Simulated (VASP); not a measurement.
# HCl on Si(100), buckled dimers, part 3 of 10

Wanted: the adsorption energy and geometry of HCl on Si(100), buckled dimers. The molecule starts over a lower dimer atom site, upright.

VASP 6.6.1, plane waves and PAW; the level of theory is named at each step.

So far. Step 2 (Relaxing the slab): The run ended after 22 ionic steps, 1.099 eV below its first step, once the forces on the free atoms met EDIFFG = -0.03.

### 3. Potential and states of the slab (continued)

Level of this step: PBE with D3(BJ); plane waves and PAW (Si, H) (VASP).

Electrostatic potential energy in the cb plane at fractional x = 0.000, with atoms of Si and H within 0.2 Å of it. With pseudopotentials it is smooth inside the atoms' cores, unlike the true potential.

Ten even steps from '0' (-75 eV) to '9' (3 eV), each cell a mean:
```
99999999999999999999972004899999999983015899
99999999999999999999886457999999999987668999
99999999999999999999768889999999988788889999
99999999999999999999779999999999973248999999
99999999999999999999999999999999840016999999
99999999999999999999999999999999840016999999
99999999999999999999779999999999973258999999
99999999999999999999768889999999988888889999
99999999999999999999886447999999999987568999
99999999999999999999972004899999999983015899
99999999999999999999971004899999999971003899
99999999999999999999984126899999999983015899
99999999999999999999778778999999998887668999
99999999999999999999768999999999875688889999
99999999999999999999889999999999720158999999
99999999999999999999999999999999600048999999
99999999999999999999889999999999720168999999
99999999999999999999778999999999875688889999
99999999999999999999777778999999998887568999
99999999999999999999984126899999999983015899
99999999999999999999971003899999999971003899
```
Columns run along c (16.0 Å, from fractional 0.00 to 0.61 of the cell; values clipped at the 3rd and 97th percentile), rows up along b (7.7 Å). Atoms in or near the plane, at fractional coordinates: Si at (0.32, 0.00), Si at (0.32, 0.50), Si at (0.47, 0.25), Si at (0.48, 0.75), Si at (0.53, 0.01), Si at (0.53, 0.49), H at (0.29, 0.14), H at (0.29, 0.86), H at (0.29, 0.64), H at (0.29, 0.36).

Valence density in the cb plane at fractional x = 0.000, with atoms of Si and H within 0.2 Å of it. It is the smooth field of the valence electrons, not physical close to the nuclei.

Ten steps, logarithmic in the rise over the least value, from '0' (-0.1 e/Å³) to '9' (1.4 e/Å³), each cell a mean:
```
44444444444444444456787567765444455677667655
44444444444444444456898776655444556778776654
44444444444444444457998766554455567788766544
44444444444444444456887655544455677777765444
44444444444444444445666554444456775467655444
44444444444444444445666554444456775467655444
44444444444444444456887655544455677777765444
44444444444444444457998766554455567788766544
44444444444444444456898776655444556778776654
44444444444444444456787557765444455677667655
44444444444444444445677357765444455677357765
44444444444444444456788767655444556777667765
44444444444444444457998776655455567778777655
44444444444444444457998765554556677787766554
44444444444444444456776555444556765777655544
44444444444444444445666554444556760577655544
44444444444444444456776655444556766777665554
44444444444444444457998765554555677787766554
44444444444444444457998776655455567778777655
44444444444444444456788767655444556777667765
44444444444444444445676157765444455676247765
```
Columns run along c (16.0 Å, from fractional 0.00 to 0.61 of the cell), rows up along b (7.7 Å). Atoms in or near the plane, at fractional coordinates: Si at (0.32, 0.00), Si at (0.32, 0.50), Si at (0.47, 0.25), Si at (0.48, 0.75), Si at (0.53, 0.01), Si at (0.53, 0.49), H at (0.29, 0.14), H at (0.29, 0.86), H at (0.29, 0.64), H at (0.29, 0.36).

The map of layer states is cut here 0.5 eV above the Fermi level, so it leaves out the states above that.

The vacuum level lies 5.14 eV above the highest filled level at the upper face; the two faces differ by 0.09 eV, the step that the slab's dipole of 0.029 e·Å makes.

VASP counts the dipole in electrons times Å, so a positive number points the physical dipole along −c.

The program found no field-free point at its default tolerance, but its printed level agrees with the flat part of the planar average.

### 4. The free molecule

This step: PBE with D3(BJ); plane waves and PAW (H, Cl) (VASP 6.6.1).

System of this step: HCl. The cell holds 2 atoms: 1 H and 1 Cl. Cell: a = 11.000 Å, b = 11.500 Å, c = 14.000 Å, α = 90.0°, β = 90.0°, γ = 90.0°. Vacuum lies along a, b and c.

The adsorption energy needs the molecule on its own, relaxed in a large box with the same cutoff and functional.

Input file INCAR:

```
SYSTEM = HCl
PREC = Normal
ENCUT = 300
EDIFF = 1E-05
NELM = 120
ISMEAR = 0
SIGMA = 0.01
LREAL = Auto
ALGO = Fast
GGA = PE
IVDW = 12
NBANDS = 10
LORBIT = 11
LWAVE = .FALSE.
LCHARG = .FALSE.
NCORE = 8
IBRION = 2
NSW = 40
ISIF = 2
EDIFFG = -0.03
POTIM = 0.4
MAXMIX = 40
ISYM = 0
```

Input file POSCAR:

```
HCl
1.0
   11.0000000000      0.0000000000      0.0000000000
    0.0000000000     11.5000000000      0.0000000000
    0.0000000000      0.0000000000     14.0000000000
H Cl
1 1
Direct
    0.5000000000      0.5000000000      0.5457135000
    0.5000000000      0.5000000000      0.4542865000
```

Input file KPOINTS:

```
Automatic mesh
0
Gamma
1 1 1
0 0 0
```

Potentials, in the order of the species: H and Cl (PBE family, release 64).

Started as:

```sh
$ mpirun -np 8 vasp_gam
```

Log:

```text
[banner, memory and clock lines left out]
running    8 mpi-ranks, on    1 nodes
 distrk:  each k-point on    8 cores,    1 groups
 distr:  one band on    8 cores,    1 groups

 POSCAR found type information on POSCAR H Cl
 POSCAR found :  2 types and       2 ions
 [... a notice as in an earlier step ...]

|                                                                             |
|               ----> ADVICE to this user running VASP <----                  |
|                                                                             |
|     You have a (more or less) 'small supercell' and for smaller cells       |
|     it is recommended to use the reciprocal-space projection scheme!        |
|     The real-space optimization is not efficient for small cells and it     |
|     is also less accurate ...                                               |
|     Therefore, set LREAL=.FALSE. in the INCAR file.                         |
|                                                                             |

 LDA part: xc-table for (Slater+PW92), standard interpolation
 POSCAR, INCAR and KPOINTS ok, starting setup
 FFT: planning ... GRIDC
 FFT: planning ... GRID_SOFT
 FFT: planning ... GRID
 WAVECAR not read
 entering main loop
       N       E                     dE             d eps       ncg     rms          rms(c)
DAV:   1     0.606640393370E+02    0.60664E+02   -0.12120E+03    28   0.237E+02
DAV:   2     0.603911703660E+01   -0.54625E+02   -0.54529E+02    38   0.504E+01
DAV:   3    -0.593499976558E+01   -0.11974E+02   -0.11961E+02    24   0.437E+01
DAV:   4    -0.628342356414E+01   -0.34842E+00   -0.34831E+00    20   0.948E+00
DAV:   5    -0.628755019936E+01   -0.41266E-02   -0.41265E-02    24   0.934E-01    0.766E+00
RMM:   6    -0.612355579427E+01    0.16399E+00   -0.18037E-01    20   0.200E+00    0.474E+00
RMM:   7    -0.607386550073E+01    0.49690E-01   -0.31205E-01    20   0.259E+00    0.737E-01
RMM:   8    -0.606579762210E+01    0.80679E-02   -0.47408E-02    20   0.119E+00    0.166E-01
RMM:   9    -0.606673598948E+01   -0.93837E-03   -0.20589E-03    20   0.319E-01    0.106E-01
RMM:  10    -0.607101872996E+01   -0.42827E-02   -0.43664E-03    20   0.291E-01    0.176E-01
RMM:  11    -0.607123768351E+01   -0.21895E-03   -0.15745E-03    20   0.209E-01    0.286E-02
RMM:  12    -0.607322560195E+01   -0.19879E-02   -0.47643E-04    20   0.121E-01    0.153E-02
RMM:  13    -0.607392276185E+01   -0.69716E-03   -0.27134E-04    20   0.612E-02    0.317E-02
RMM:  14    -0.607487051718E+01   -0.94776E-03   -0.28617E-04    20   0.684E-02    0.170E-02
RMM:  15    -0.607502215479E+01   -0.15164E-03   -0.31282E-05    18   0.273E-02    0.147E-02
RMM:  16    -0.607526702369E+01   -0.24487E-03   -0.22623E-05    19   0.196E-02    0.132E-02
RMM:  17    -0.607532617591E+01   -0.59152E-04   -0.19023E-05    18   0.201E-02    0.666E-03
RMM:  18    -0.607536079765E+01   -0.34622E-04   -0.21390E-06    16   0.766E-03    0.630E-03
RMM:  19    -0.607536713978E+01   -0.63421E-05   -0.26417E-06    16   0.807E-03
   1 F= -.60842553E+01 E0= -.60842553E+01  d E =-.608426E+01
 curvature:   0.00 expect dE= 0.000E+00 dE for cont linesearch  0.000E+00
 trial: gam= 0.00000 g(F)=  0.567E-02 g(S)=  0.000E+00 ort = 0.000E+00 (trialstep = 0.100E+01)
 search vector abs. value=  0.567E-02
 bond charge predicted
       N       E                     dE             d eps       ncg     rms          rms(c)
DAV:   1    -0.607414063005E+01    0.12202E-02   -0.32696E-01    20   0.314E+00    0.711E-01
RMM:   2    -0.607587277852E+01   -0.17321E-02   -0.15597E-02    20   0.794E-01    0.260E-01
RMM:   3    -0.607337923213E+01    0.24935E-02   -0.71340E-03    20   0.442E-01    0.837E-02
RMM:   4    -0.607436903271E+01   -0.98980E-03   -0.12652E-03    20   0.218E-01    0.700E-02
RMM:   5    -0.607454693887E+01   -0.17791E-03   -0.45807E-04    20   0.120E-01    0.775E-02
RMM:   6    -0.607454371363E+01    0.32252E-05   -0.73470E-05    20   0.524E-02
   2 F= -.60834309E+01 E0= -.60834309E+01  d E =0.824450E-03
 trial-energy change:    0.000824  1 .order    0.000782   -0.005673    0.007238
 step:   0.4346(harm=  0.4394)  dis= 0.00455  next Energy=    -6.085485 (dE=-0.123E-02)
 bond charge predicted
       N       E                     dE             d eps       ncg     rms          rms(c)
DAV:   1    -0.607638473044E+01   -0.18378E-02   -0.10360E-01    22   0.176E+00    0.364E-01
RMM:   2    -0.607648459070E+01   -0.99860E-04   -0.28102E-03    20   0.383E-01    0.138E-01
RMM:   3    -0.607655084466E+01   -0.66254E-04   -0.40579E-04    20   0.136E-01    0.645E-03
RMM:   4    -0.607658010338E+01   -0.29259E-04   -0.59439E-05    20   0.565E-02    0.384E-03
RMM:   5    -0.607658735156E+01   -0.72482E-05   -0.15301E-05    17   0.271E-02
   3 F= -.60854751E+01 E0= -.60854751E+01  d E =-.121975E-02
 curvature:  -0.22 expect dE=-0.566E-07 dE for cont linesearch -0.566E-07
 trial: gam= 0.00000 g(F)=  0.258E-06 g(S)=  0.000E+00 ort =-0.382E-04 (trialstep = 0.887E+00)
 search vector abs. value=  0.258E-06
 reached required accuracy - stopping structural energy minimisation
```

Run time: 4.4 s. Hardware: 8 MPI ranks of Intel Xeon Platinum 8259CL at 2.50GHz (Skylake/Cascade Lake), shared host; peak memory 1.2 GiB.

OUTCAR, selected parts (step 4):

```text
 Found      1 irreducible k-points:

   k-points           NKPTS =      1   k-points in BZ     NKDIM =      1   number of bands    NBANDS=     10

   dimension x,y,z NGX =    48 NGY =   50 NGZ =   60
   dimension x,y,z NGXF=    96 NGYF=  100 NGZF=  120

   ENCUT  =  300.0 eV  22.05 Ry    4.70 a.u.  15.53 16.24 19.77*2*pi/ulx,y,z

   NELECT =       8.0000    total number of electrons

 Edisp (eV)   -0.00889

 E-fermi :  -7.8349

 k-point     1 :       0.0000    0.0000    0.0000
  band No.  band energies     occupation
      1     -21.0649      2.00000
      2     -11.6099      2.00000
      3      -7.8999      2.00000
      4      -7.8999      2.00000
      5      -1.0784      0.00000
      6       0.0907      0.00000
      7       0.5733      0.00000
      8       0.6289      0.00000
      9       0.9010      0.00000
    ...

 Edisp (eV)   -0.00889

  Total      -0.25256    -0.24884    -0.24399     0.00001     0.00001    -0.00001
  in kB      -0.22848    -0.22512    -0.22073     0.00001     0.00000    -0.00001
  external pressure =       -0.22 kB  Pullay stress =        0.00 kB

  energy-cutoff  :      300.00
  volume of cell :     1771.00
      direct lattice vectors                 reciprocal lattice vectors
    11.000000000  0.000000000  0.000000000     0.090909091  0.000000000  0.000000000
     0.000000000 11.500000000  0.000000000     0.000000000  0.086956522  0.000000000
     0.000000000  0.000000000 14.000000000     0.000000000  0.000000000  0.071428571

 POSITION                                       TOTAL-FORCE (eV/Angst)
 -----------------------------------------------------------------------------------
      5.50000      5.75000      7.64454         0.000042     -0.000014     -0.001826
      5.50000      5.75000      6.35546        -0.000042      0.000014      0.001826
 -----------------------------------------------------------------------------------
    total drift:                               -0.000089      0.000032      0.003537

  FREE ENERGIE OF THE ION-ELECTRON SYSTEM (eV)
  ---------------------------------------------------
  free  energy   TOTEN  =        -6.0854750735 eV

  energy  without entropy=       -6.0854750735  energy(sigma->0) =       -6.08547507

 total charge
# of ion       s       p       d       tot
------------------------------------------
    1        0.546   0.046   0.000   0.592
    2        1.598   3.554   0.000   5.152
--------------------------------------------------
tot          2.144   3.600   0.000   5.744

[... 1 part as in an earlier step ...]

[... 3 further parts left out ...]
```

CONTCAR:

```
HCl
   1.00000000000000
    11.0000000000000000    0.0000000000000000    0.0000000000000000
     0.0000000000000000   11.5000000000000000    0.0000000000000000
     0.0000000000000000    0.0000000000000000   14.0000000000000000
  H               Cl
     1     1
Direct
     0.5000000775820591    0.4999999727759563    0.5460383045591651
     0.4999999224179409    0.5000000272240437    0.4539616954408348
```

Relaxation path:

```tsv
step	energy less that of the first step (eV)	largest force (eV/Å)
1	0.0000	0.2711
2	0.0008	0.3459
3	-0.0012	0.0018
```

This step gave:

| Item | Value |
| --- | --- |
| electronic cycles | 30 |
| electrons | 8 |
| free energy (TOTEN) | -6.085 eV |
| gap between the highest filled and lowest empty level | 6.821 eV |

The run ended after 3 ionic steps, 0.001 eV below its first step, once the forces on the free atoms met EDIFFG = -0.03.

Energy at zero smearing: -6.08548 eV.

[end of part 3 of 10]

[Lines on the potential files, build, host, timing and source positions are cut from VASP's logs without a mark.]

[Logs are printed without paths, hosts, clocks, repeated set-up lines and the standing remarks that a program may print on its own settings, such as how far it seeks lower states.]

[Hosts, paths, dates, database ids (printed as entryN), source tags and the programs' standing remarks are cut or masked in the printed files.]

[Runs that stopped without an error message from VASP are left out.]

[In band tables of VASP the shares of atoms and orbitals are scaled to a sum of 1 inside the atoms' spheres.]
